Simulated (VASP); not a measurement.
Given:

```xyz
4
Lattice="1.6186 -2.8035 0.0000 1.6186 2.8035 0.0000 0.0000 0.0000 5.2687" Properties=species:S:1:pos:R:3 pbc="T T T"
Ga     1.6186    -0.9345     2.6345
Ga     1.6186     0.9345     0.0002
N      1.6186    -0.9345     4.6205
N      1.6186     0.9345     1.9861
```

Computed with revPBE GGA, VASP's PBE PAW potentials (set 64) (plane waves; VASP). Numerical set-up: 520 eV cut-off, 9×9×5 Γ-centred mesh, tetrahedra with Blöchl corrections, potentials Ga_d N.

The cores are frozen, which limits the accuracy of field gradients.

Task: Give the principal components of the electric field gradient (V/Å²) and the asymmetry η at each nucleus.

Result: 
```csv
atom,Vxx,Vyy,Vzz,η
Ga1,-2.3,-2.3,4.5,0.00
Ga2,-2.3,-2.3,4.5,0.00
N3,-0.3,-0.3,0.7,0.01
N4,-0.3,-0.3,0.7,0.01
```

The compound is GaN in the wurtzite structure. It was relaxed first. Every nucleus sits on a threefold axis, so η is zero by symmetry, and the 0.01 at N is numerical noise.
